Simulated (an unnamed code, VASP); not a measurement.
# Cross-check of W2CF2 between VASP and the unnamed code, part 2 of 2

Wanted: the spread between two codes on one cell, functional and k mesh. The cell is taken from a series of runs on this material, whose earlier steps may have relaxed, scaled, displaced or heated it; both programs get it as it stands.

VASP 6.6.1 and the unnamed code.

So far. Step 4 (Differences): The forces differ by 35 meV/Å r.m.s., which is 28.7 % of the r.m.s. force of 0.123 eV/Å (both taken over all components). Where the cell holds vacuum, a pressure given here is an average over it and none of the material.

### 6. The unnamed code: single point, PBE, pair 2

Level of this step: the unnamed code beside VASP: Kohn-Sham DFT, plane waves, PBE (unnamed code).

A single point takes one fixed geometry, so differences don't come from the geometry; what else differs is listed under the comparison.

The cell is taken from a series of runs on this material, whose earlier steps may have relaxed, scaled, displaced or heated it; both programs get it as it stands.

input.yaml

```yaml
crystal:
  lattice:
    - [2.8473259017, 0.0, 0.0]
    - [0.0, 4.9317131275, 0.0]
    - [0.0, 0.0, 35.6515995878]
  atoms:
    - { symbol: C, position: [0.5, 0.5043055663, 0.2826442871] }
    - { symbol: C, position: [0.0, -0.0043055663, 0.2783403597] }
    - { symbol: W, position: [0.0, 0.317313915, 0.3198986186] }
    - { symbol: W, position: [0.5, 0.8493527517, 0.3191923609] }
    - { symbol: W, position: [0.5, 0.182686085, 0.2410860282] }
    - { symbol: W, position: [1.0, 0.6506472483, 0.2417922859] }
    - { symbol: F, position: [0.5, 0.1730517657, 0.3657134134] }
    - { symbol: F, position: [1.0, 0.6602815677, 0.3620813514] }
    - { symbol: F, position: [0.0, 0.3269482343, 0.1952712334] }
    - { symbol: F, position: [0.5, 0.8397184323, 0.1989032954] }
  periodic: [true, true, false]
kpoints:
  mp_grid: { grid: [12, 8, 1] }
hamiltonian:
  xc: pbe
  pseudopotentials: { kind: paw, paw: { folder: soft_1 } }
scf:
  occupations: { method: methfessel_paxton, width: 0.2 }
output:
  forces: true
  stress: true
  eigenvalues: true
```

Launch:

```bash
$ dft run input.yaml --threads 4 --pin off --max-ram 16384MiB --backend cpu --events-out ev --progress --plain --runs-dir out
```

Numbers of over 12 decimals in the logs are rounded to 6 here.

The program printed:

```text
[...]
Crystal: 10 atoms, lattice volume = 500.627 Å³
Basis set: ecut = 420 eV, 9847 PW (Γ), exchange–correlation on 40×72×480 points (8 copies of the dense FFT grid, shifted against one another)
Bands: 56, of which v1, the nominal top of the filled ones, is band 46 counted from 1 (45 counted from 0)
Symmetry: 4 space group operations
[...]
k-points: 35 of 96
[...]
k-point 0: bands = [... 42 lower, -7.2491, -7.0684, -6.8517, -5.3853, -5.0063, -4.8859, -4.5734, -4.5360, ... 6 higher]
  k-point 1: bands = [... 42 lower, -7.2450, -6.9979, -6.9598, -5.3573, -5.1682, -5.1189, -4.6192, -4.4311, ... 6 higher]
  k-point 2: bands = [... 42 lower, -7.4689, -7.0255, -6.6355, -5.7079, -5.4830, -5.2339, -4.5366, -4.4687, ... 6 higher]
  k-point 34: bands = [... 42 lower, -7.2259, -7.2259, -3.9427, -3.9427, -3.7468, -3.7468, -2.7979, -2.7979, ... 6 higher]
[key lines of the parts left out:]
SCF converged after 10 iterations
Free energy (F): -45274.673146 eV
Fermi energy:    -5.530637 eV
P = ½ c Tr σ = 2.6057 N/m
```

Wall time 41 s (4 threads of Arm Neoverse N1, shared host); peak memory 1.4 GiB.

### 7. VASP: single point, PBE, pair 2

The same cell, functional, mesh and smearing now go to VASP, with its own data sets.

INCAR

```
SYSTEM = W2CF2
PREC = Accurate
ENCUT = 520
EDIFF = 1E-06
NELM = 120
ISMEAR = 1
SIGMA = 0.2
LREAL = .FALSE.
ALGO = Normal
GGA = PE
NBANDS = 40
LASPH = .TRUE.
LORBIT = 11
LWAVE = .FALSE.
LCHARG = .FALSE.
ISIF = 2
LDIPOL = .TRUE.
IDIPOL = 3
DIPOL = 0.5 0.5 0.28
LVHAR = .TRUE.
GGA_COMPAT = .FALSE.
NELMDL = -8
KPAR = 2
```

POSCAR

```
W2CF2
1.0
    2.8473259017      0.0000000000      0.0000000000
    0.0000000000      4.9317131275      0.0000000000
    0.0000000000      0.0000000000     35.6515995878
C W F
2 4 4
Direct
    0.5000000000      0.5043055663      0.2826442871
    0.0000000000      0.9956944337      0.2783403597
    0.0000000000      0.3173139150      0.3198986186
    0.5000000000      0.8493527517      0.3191923609
    0.5000000000      0.1826860850      0.2410860282
    0.0000000000      0.6506472483      0.2417922859
    0.5000000000      0.1730517657      0.3657134134
    0.0000000000      0.6602815677      0.3620813514
    0.0000000000      0.3269482343      0.1952712334
    0.5000000000      0.8397184323      0.1989032954
```

KPOINTS

```
Automatic mesh
0
Gamma
12 8 1
0 0 0
```

The projector-augmented-wave data sets are C, W and F (PBE family, release 64).

Launch:

```bash
$ mpirun -np 2 vasp_std
```

The program printed:

```text
[... set-up lines as in an earlier step ...]
 entering main loop
       N       E                     dE             d eps       ncg     rms          rms(c)
DAV:   1     0.567546504193E+03    0.56755E+03   -0.23644E+04  2960   0.116E+03
DAV:   2    -0.112951157653E+02   -0.57884E+03   -0.55857E+03  4224   0.297E+02
DAV:   3    -0.939550860038E+02   -0.82660E+02   -0.81055E+02  3408   0.123E+02
DAV:   4    -0.965897508896E+02   -0.26347E+01   -0.25824E+01  3784   0.239E+01
[...]
DAV:  25    -0.844959585122E+02   -0.23357E-05   -0.39676E-08  1800   0.870E-04    0.316E-04
DAV:  26    -0.844959616430E+02   -0.31308E-05   -0.61046E-08  1880   0.853E-04    0.242E-04
DAV:  27    -0.844959624731E+02   -0.83009E-06   -0.21601E-08  1760   0.492E-04
   1 F= -.84495962E+02 E0= -.84493770E+02  d E =-.657592E-02
```

From OUTCAR (step 7):

```text
  Total        0.8623297      2.0858003     -3.2395990      0.0000000     -0.5892860      0.0000000
  in kB        2.7597510      6.6752771    -10.3678292      0.0000000     -1.8859175      0.0000000
  external PRESSURE =      -0.3109337 kB  Pullay stress =       0.0000000 kB

 POSITION                                       TOTAL-FORCE (eV/Angst)
 -----------------------------------------------------------------------------------
      1.42366      2.48709     10.07672         0.000000     -0.093913     -0.137121
      0.00000      4.91048      9.92328         0.000000      0.093913      0.137121
      0.00000      1.56490     11.40490         0.000000     -0.417071      0.146129
      1.42366      4.18876     11.37972         0.000000      0.356903      0.027998
      1.42366      0.90096      8.59510         0.000000      0.417071     -0.146129
      0.00000      3.20881      8.62028         0.000000     -0.356903     -0.027998
      1.42366      0.85344     13.03827         0.000000     -0.056761     -0.268682
      0.00000      3.25632     12.90878         0.000000     -0.008266     -0.319673
      0.00000      1.61241      6.96173         0.000000      0.056761      0.268682
      1.42366      4.14125      7.09122         0.000000      0.008266      0.319673
 -----------------------------------------------------------------------------------
    total drift:                                0.000000      0.000007     -0.000009

  FREE ENERGIE OF THE ION-ELECTRON SYSTEM (eV)
  ---------------------------------------------------
  free  energy   TOTEN  =       -84.4959624731 eV

  energy  without entropy=      -84.4893865515  energy(sigma->0) =      -84.49377050

[... 2 parts as in an earlier step ...]

[... 1 further part left out ...]
[key lines of the parts left out:]
E-fermi :  -2.8731
```

The run ends at a pressure of -0.03 GPa, with forces up to 0.44 eV/Å.

### 8. Side by side

What differs besides the data sets and the points named for the pairs above, as far as they apply: the data sets hold 92 valence electrons in the unnamed code (on its PAW soft_1 files) and 60 in VASP. Total energies have different zeros and are not compared.

Forces (eV/Å; atoms numbered as in POSCAR):

```csv
atom,"unnamed code x, y, z","VASP x, y, z"
C1,"0.000, -0.091, -0.121","0.000, -0.094, -0.137"
C2,"0.000, 0.091, 0.121","0.000, 0.094, 0.137"
W3,"0.000, -0.292, 0.105","0.000, -0.417, 0.146"
W4,"0.000, 0.232, -0.018","0.000, 0.357, 0.028"
W5,"0.000, 0.292, -0.105","0.000, 0.417, -0.146"
W6,"0.000, -0.232, 0.018","0.000, -0.357, -0.028"
F7,"0.000, -0.055, -0.215","0.000, -0.057, -0.269"
F8,"0.000, -0.011, -0.257","0.000, -0.008, -0.320"
F9,"0.000, 0.055, 0.215","0.000, 0.057, 0.269"
F10,"0.000, 0.011, 0.257","0.000, 0.008, 0.320"
```

The forces differ by 53 meV/Å r.m.s., which is 28.2 % of the r.m.s. force of 0.188 eV/Å (both taken over all components). Where the cell holds vacuum, a pressure given here is an average over it and none of the material.

### 9. VASP: single point, PBE, pair 3

A single point takes one fixed geometry, so differences don't come from the geometry; what else differs is listed under the comparison.

INCAR is that of step 7.

POSCAR

```
W2CF2
1.0
    2.8473259017      0.0000000000      0.0000000000
    0.0000000000      4.9317131275      0.0000000000
    0.0000000000      0.0000000000     35.6515995878
C W F
2 4 4
Direct
    0.5000000000      0.5075347410      0.2842582599
    0.0000000000      0.9924652590      0.2767263869
    0.0000000000      0.3052993512      0.3201634652
    0.5000000000      0.8613673155      0.3189275143
    0.5000000000      0.1947006488      0.2408211816
    0.0000000000      0.6386326845      0.2420571325
    0.5000000000      0.1778405899      0.3670754366
    0.0000000000      0.6554927434      0.3607193281
    0.0000000000      0.3221594101      0.1939092102
    0.5000000000      0.8445072566      0.2002653187
```

KPOINTS is that of step 7.

Launch:

```bash
$ mpirun -np 2 vasp_std
```

The program printed:

```text
[... set-up lines as in an earlier step ...]
 entering main loop
       N       E                     dE             d eps       ncg     rms          rms(c)
DAV:   1     0.568532196025E+03    0.56853E+03   -0.23640E+04  2960   0.116E+03
DAV:   2    -0.112250943612E+02   -0.57976E+03   -0.56011E+03  4240   0.297E+02
DAV:   3    -0.936149190288E+02   -0.82390E+02   -0.80777E+02  3400   0.123E+02
DAV:   4    -0.962394024141E+02   -0.26245E+01   -0.25724E+01  3744   0.238E+01
[...]
DAV:  26    -0.845143341518E+02   -0.52759E-05   -0.88360E-08  1968   0.119E-03    0.311E-04
DAV:  27    -0.845143358083E+02   -0.16565E-05   -0.36663E-08  1816   0.609E-04    0.131E-04
DAV:  28    -0.845143364694E+02   -0.66112E-06   -0.20580E-08  1808   0.407E-04
   1 F= -.84514336E+02 E0= -.84512849E+02  d E =-.446095E-02
```

From OUTCAR (step 9):

```text
  Total        4.2183058      6.9930424     -7.1027738      0.0000000     -1.4901471      0.0000000
  in kB       13.5000271     22.3801367    -22.7313149      0.0000000     -4.7689823      0.0000000
  external PRESSURE =       4.3829497 kB  Pullay stress =       0.0000000 kB

 POSITION                                       TOTAL-FORCE (eV/Angst)
 -----------------------------------------------------------------------------------
      1.42366      2.50302     10.13426         0.000000     -0.311696     -0.496888
      0.00000      4.89455      9.86574         0.000000      0.311696      0.496888
      0.00000      1.50565     11.41434         0.000000     -0.023610      0.323648
      1.42366      4.24802     11.37028         0.000000     -0.077905      0.073269
      1.42366      0.96021      8.58566         0.000000      0.023610     -0.323648
      0.00000      3.14955      8.62972         0.000000      0.077905     -0.073269
      1.42366      0.87706     13.08683         0.000000     -0.171836     -0.754433
      0.00000      3.23270     12.86022         0.000000     -0.010076     -0.561072
      0.00000      1.58880      6.91317         0.000000      0.171836      0.754433
      1.42366      4.16487      7.13978         0.000000      0.010076      0.561072
 -----------------------------------------------------------------------------------
    total drift:                                0.000000      0.000012     -0.000111

  FREE ENERGIE OF THE ION-ELECTRON SYSTEM (eV)
  ---------------------------------------------------
  free  energy   TOTEN  =       -84.5143364694 eV

  energy  without entropy=      -84.5098755213  energy(sigma->0) =      -84.51284949

[... 2 parts as in an earlier step ...]

[... 1 further part left out ...]
[key lines of the parts left out:]
E-fermi :  -2.6610
```

The run ends at a pressure of 0.44 GPa, with forces up to 0.77 eV/Å.

### 10. The unnamed code: single point, PBE, pair 3

The same cell, functional, mesh and smearing now go to the unnamed code, which takes its cutoff from its data sets.

The cell is taken from a series of runs on this material, whose earlier steps may have relaxed, scaled, displaced or heated it; both programs get it as it stands.

input.yaml

```yaml
crystal:
  lattice:
    - [2.8473259017, 0.0, 0.0]
    - [0.0, 4.9317131275, 0.0]
    - [0.0, 0.0, 35.6515995878]
  atoms:
    - { symbol: C, position: [0.5, 0.507534741, 0.2842582599] }
    - { symbol: C, position: [0.0, -0.007534741, 0.2767263869] }
    - { symbol: W, position: [0.0, 0.3052993512, 0.3201634652] }
    - { symbol: W, position: [0.5, 0.8613673155, 0.3189275143] }
    - { symbol: W, position: [0.5, 0.1947006488, 0.2408211816] }
    - { symbol: W, position: [1.0, 0.6386326845, 0.2420571325] }
    - { symbol: F, position: [0.5, 0.1778405899, 0.3670754366] }
    - { symbol: F, position: [1.0, 0.6554927434, 0.3607193281] }
    - { symbol: F, position: [0.0, 0.3221594101, 0.1939092102] }
    - { symbol: F, position: [0.5, 0.8445072566, 0.2002653187] }
  periodic: [true, true, false]
kpoints:
  mp_grid: { grid: [12, 8, 1] }
hamiltonian:
  xc: pbe
  pseudopotentials: { kind: paw, paw: { folder: soft_1 } }
scf:
  occupations: { method: methfessel_paxton, width: 0.2 }
output:
  forces: true
  stress: true
  eigenvalues: true
  write_density: true
  write_potential: true
  elf: true
  volumetric_format: npy
```

Launch:

```bash
$ dft run input.yaml --threads 4 --pin off --max-ram 16384MiB --backend cpu --events-out ev --progress --plain --runs-dir out
```

The program printed:

```text
[...]
Crystal: 10 atoms, lattice volume = 500.627 Å³
Basis set: ecut = 420 eV, 9847 PW (Γ), exchange–correlation on 40×72×480 points (8 copies of the dense FFT grid, shifted against one another)
Bands: 56, of which v1, the nominal top of the filled ones, is band 46 counted from 1 (45 counted from 0)
Symmetry: 4 space group operations
[...]
k-points: 35 of 96
[...]
k-point 0: bands = [... 42 lower, -7.2214, -7.0939, -6.4633, -5.4034, -4.9818, -4.6019, -4.3941, -4.3136, ... 6 higher]
  k-point 1: bands = [... 42 lower, -7.2095, -7.0122, -6.6449, -5.3761, -5.1254, -4.8924, -4.5215, -4.2620, ... 6 higher]
  k-point 2: bands = [... 42 lower, -7.2900, -6.8698, -6.7643, -5.6906, -5.3536, -5.2753, -4.4634, -4.2964, ... 6 higher]
  k-point 34: bands = [... 42 lower, -7.1772, -7.1772, -3.8319, -3.8319, -3.6844, -3.6844, -2.9657, -2.9657, ... 6 higher]
[key lines of the parts left out:]
SCF converged after 11 iterations
Free energy (F): -45274.652324 eV
Fermi energy:    -5.309990 eV
P = ½ c Tr σ = 7.5677 N/m
```

Elapsed: 66 s, on 4 threads of Arm Neoverse N1, shared host; peak memory 1.4 GiB.

### 11. Differences

What differs besides the data sets and the points named for the pairs above, as far as they apply: the data sets hold 92 valence electrons in the unnamed code (on its PAW soft_1 files) and 60 in VASP. Total energies have different zeros and are not compared.

Forces (eV/Å; atoms numbered as in POSCAR):

```csv
atom,"unnamed code x, y, z","VASP x, y, z"
C1,"0.000, -0.304, -0.474","0.000, -0.312, -0.497"
C2,"0.000, 0.304, 0.474","0.000, 0.312, 0.497"
W3,"0.000, 0.203, 0.294","0.000, -0.024, 0.324"
W4,"0.000, -0.305, 0.022","0.000, -0.078, 0.073"
W5,"0.000, -0.203, -0.294","0.000, 0.024, -0.324"
W6,"0.000, 0.305, -0.022","0.000, 0.078, -0.073"
F7,"0.000, -0.171, -0.709","0.000, -0.172, -0.754"
F8,"0.000, -0.017, -0.503","0.000, -0.010, -0.561"
F9,"0.000, 0.171, 0.709","0.000, 0.172, 0.754"
F10,"0.000, 0.017, 0.503","0.000, 0.010, 0.561"
```

The forces differ by 87 meV/Å r.m.s., which is 28.6 % of the r.m.s. force of 0.303 eV/Å (both taken over all components). Where the cell holds vacuum, a pressure given here is an average over it and none of the material.

### 12. Results

| Item | Value |
| --- | --- |
| r.m.s. force difference (single point, PBE, pair 1) | 35 meV/Å |
| r.m.s. force difference (single point, PBE, pair 2) | 53 meV/Å |
| r.m.s. force difference (single point, PBE, pair 3) | 29 % of the r.m.s. force |

**Reading.** The r.m.s. force difference is 29 % of the r.m.s. force (single point, PBE, pair 3), beyond the 3 % picked in this series as the mark of a large difference. The data sets hold unlike numbers of valence electrons (92 in the unnamed code and 60 in VASP), so part of the differences may come from the potentials. For single point, PBE, pair 1, no further run moves any of the tabulated differences by more than a quarter of its size. What causes the difference of the single point, PBE, pair 2 pair stays open here. What causes the difference of the single point, PBE, pair 3 pair stays open here. 1 further pair of this series is not shown here. Such differences can come from data sets, numerical settings and the points named under the comparisons, not from the functional's error against experiment.

[Lines on the potential files, build, host, timing and source positions are cut from VASP's logs without a mark.]

[Logs are printed without paths, hosts, clocks, repeated set-up lines and the standing remarks that a program may print on its own settings, such as how far it seeks lower states.]

[Hosts, paths, dates, database ids (printed as entryN), source tags and the programs' standing remarks are cut or masked in the printed files.]

[VASP runs that did not converge can be left out without a line of their own.]
